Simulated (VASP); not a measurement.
# Au (I4/mmm) in VASP: a series of runs, part 2 of 2

VASP 6.6.1. The steps go on from the part before.

### 3 Single point, PBEsol

This run uses another cell than the first one, of 16.80 Å³/atom, 1.030 times its volume.

Input file INCAR:

```
SYSTEM = Au
ALGO     = Normal         ! electronic algorithm
EDIFF    = 1E-6           ! SCF threshold, eV
ENCUT    = 520            ! plane-wave cutoff, eV
GGA      = PS             ! functional
ISIF     = 2              ! what is computed and relaxed
ISMEAR   = -1             ! smearing method
LASPH    = .TRUE.         ! aspherical terms in the spheres
LCHARG   = .FALSE.        ! write CHGCAR
LREAL    = .FALSE.        ! projectors in reciprocal space
LWAVE    = .FALSE.        ! write WAVECAR
NBANDS   = 18             ! bands
NELM     = 80             ! most SCF steps
PREC     = Accurate       ! precision mode
SIGMA    = 0.05           ! smearing width, eV
```

Input file KPOINTS:

```
k-points
0
G
  15 15 11
  0 0 0
```

Input file POSCAR:

```
Au
1.0
    2.8008303800      0.0000000000      0.0000000000
    0.0000000000      2.8008303800      0.0000000000
    0.0000000000      0.0000000000      4.2836502225
Au
2
Direct
    0.0000000000      0.0000000000      0.0000000000
    0.5000000000      0.5000000000      0.5000000000
```

Potentials or basis: VASP PAW PBE potentials, release 64 (Au).

The run is started by

```sh
$ cat potpaw_PBE.64/Au/POTCAR > POTCAR
$ mpirun -np 1 vasp_std > vasp.out
```

OUTCAR:

```text
SYSTEM = Au
   EDIFF = 1E-6
   ENCUT = 520
   GGA = PS
   ISIF = 2
   ISMEAR = -1
   LASPH = .TRUE.
   LREAL = .FALSE.
   NELM = 80
   PREC = Accurate

 ion  position               nearest neighbor table
   1  0.000  0.000  0.000-   2 2.92   2 2.92   2 2.92   2 2.92   2 2.92   2 2.92   2 2.92   2 2.92

   2  0.500  0.500  0.500-   1 2.92   1 2.92   1 2.92   1 2.92   1 2.92   1 2.92   1 2.92   1 2.92

  LATTYP: Found a simple tetragonal cell.
 ALAT       =     2.8008303800
 C/A-ratio  =     1.5294215077

  Lattice vectors:

 A1 = (   2.8008303800,   0.0000000000,   0.0000000000)
 A2 = (   0.0000000000,   2.8008303800,   0.0000000000)
 A3 = (   0.0000000000,   0.0000000000,   4.2836502225)

Analysis of symmetry for initial positions (statically):
=====================================================================
 Subroutine PRICEL returns following result:

  LATTYP: Found a body centered tetragonal cell.
 ALAT       =     2.8008303800
 C/A-ratio  =     1.5294215077

  Lattice vectors:

 A1 = (   1.4004151900,  -1.4004151900,  -2.1418251113)
 A2 = (  -1.4004151900,   1.4004151900,  -2.1418251113)
 A3 = (   1.4004151900,   1.4004151900,   2.1418251113)

   2 primitive cells build up your supercell.

 Routine SETGRP: Setting up the symmetry group for a
 simple tetragonal supercell.

 Subroutine GETGRP returns: Found 16 space group operations
 (whereof 16 operations were pure point group operations)
 out of a pool of 16 trial point group operations.

The static configuration has the point symmetry D_4h.

Analysis of symmetry for dynamics (positions and initial velocities):
=====================================================================
 Subroutine PRICEL returns following result:

  LATTYP: Found a body centered tetragonal cell.
 ALAT       =     2.8008303800
[... 123 lines left out ...]
   POTIM  = 0.5000    time-step for ionic-motion
   TEBEG  =    0.0;   TEEND  =   0.0 temperature during run
   PSTRESS=    0.0 pullay stress
   NELECT =      22.0000    total number of electrons
   NUPDOWN=      -1.0000    fix difference up-down
   EMIN   =  10.00;   EMAX   =-10.00  energy-range for DOS
   EFERMI =   0.00;   METHOD = LEGACY
   ISMEAR =    -1;   SIGMA  =   0.05  broadening in eV -4-tet -1-fermi 0-gaus
   EFERMI_NEDOS =   21; number of points for ismear=-14 and -15
   IALGO  =     38    algorithm
   IMIX   =      4    mixing-type and parameters
     AMIX     =   0.40;   BMIX     =  1.00
     AMIX_MAG =   1.60;   BMIX_MAG =  1.00
  volume/ion in A,a.u.               =      16.80       113.38
  Fermi-wavevector in a.u.,A,eV,Ry     =   1.421521  2.686285 27.493579  2.020721
  Thomas-Fermi vector in A             =   2.542322
   LORBIT       =      0    0 simple, 1 ext, 2 COOP (PROOUT), +10 PAW based schemes
   GGA     = PS    functional components
   LHFCALC =     F    Hartree Fock is set to
   AEXX    =    0.0000 exact exchange contribution
   IVDW    =     0    specifies the selected vdW correction
   LEPSILON=     F    determine dielectric tensor
   LRPA    =     F    only Hartree local field effects (RPA)
 non-spin polarized calculation
  energy-cutoff  :      520.00
  volume of cell :       33.60
 maximum number of plane-waves:       924
 NGX is ok and might be reduce to    24
   NGX = 11   NGY = 11   NGZ = 15

 number of electron      21.9999999 magnetization

 Free energy of the ion-electron system (eV)
  ---------------------------------------------------
  ext. energy  EPLUGINS =         0.00000000
  ---------------------------------------------------
  free energy    TOTEN  =        -7.83019470 eV

  energy without entropy =       -7.82524685  energy(sigma->0) =       -7.82772077

 E-fermi :   9.5341     XC(G=0): -12.9675

 val. band max:        9.5197975353   @ k =   0.1333   0.0000   0.1818
 cond. band min:       9.5663454248   @ k =   0.4667   0.0000   0.3636
 fundamental gap:      0.0465478896
 Fermi energy:         9.5341065823

 k-point     1 :       0.0000    0.0000    0.0000
  band No.  band energies     occupation
      1      -0.5541      2.00000
      2       2.2120      2.00000
      3       2.5991      2.00000
      4       4.2794      2.00000
      5       5.0326      2.00000
      6       5.0326      2.00000
[... 481 lines left out ...]
      5       4.3868      2.00000
      6       5.1229      2.00000
[... 10 lines left out ...]
     17      22.8392      0.00000
     18      25.9155      0.00000

 [... further k-points ...]
[... 5 lines left out ...]
  --------------------------------------------------------------------------------------
  -------------------------------------------------------------------------------------
  Total        0.8052208      0.8052208     -0.0627464      0.0000000      0.0000000      0.0000000
  in kB       38.3917533     38.3917533     -2.9916564      0.0000000      0.0000000      0.0000000
  external PRESSURE =      24.5972834 kB  Pullay stress =       0.0000000 kB

 VOLUME and BASIS-vectors are now :
 -----------------------------------------------------------------------------
  energy-cutoff  :      520.00
  volume of cell :       33.60
      direct lattice vectors                 reciprocal lattice vectors
     2.800830380  0.000000000  0.000000000     0.357036973  0.000000000  0.000000000
     0.000000000  2.800830380  0.000000000     0.000000000  0.357036973  0.000000000
     0.000000000  0.000000000  4.283650223     0.000000000  0.000000000  0.233445764

 POSITION                                       TOTAL-FORCE (eV/Angst)
 -----------------------------------------------------------------------------------
      0.00000      0.00000      0.00000         0.000000      0.000000      0.000000
      1.40042      1.40042      2.14183        -0.000000     -0.000000     -0.000000
 -----------------------------------------------------------------------------------
    total drift:                                0.000000      0.000000     -0.000000

  FREE ENERGIE OF THE ION-ELECTRON SYSTEM (eV)
  ---------------------------------------------------
  free  energy   TOTEN  =        -7.8301946953 eV

  energy  without entropy=       -7.8252468453  energy(sigma->0) =       -7.82772077
```

stdout:

```text
POSCAR found type information on POSCAR Au
 POSCAR found :  1 types and       2 ions
 scaLAPACK will be used
 -----------------------------------------------------------------------------
|                                                                             |
|                                                                             |
|     You enforced a specific xc type in the INCAR file but a different       |
|     I HOPE YOU KNOW WHAT YOU ARE DOING!                                     |
|                                                                             |
 -----------------------------------------------------------------------------

 LDA part: xc-table for (Slater+PW92), standard interpolation
 POSCAR, INCAR and KPOINTS ok, starting setup
 FFT: planning ... GRIDC
 FFT: planning ... GRID_SOFT
 FFT: planning ... GRID
 WAVECAR not read
 entering main loop
```

It took 58 s on 1 thread of AMD EPYC 9R45 (Zen 5), shared host; peak memory 0.19 GiB.

Results:

| Item | Value |
| --- | --- |
| Free energy | -7.8302 eV |
| Pressure | 2.5 GPa |
| Band gap on the k mesh | none (metal or under the smearing width) |

Stress tensor (GPa, compression positive):
```
 3.84  0.00  0.00
 0.00  3.84  0.00
 0.00  0.00 -0.30
```

Caveat: the PAW data sets were made with another functional, which shifts forces and pressure a little. The run has no spin-orbit coupling, so splittings on Au are missing.
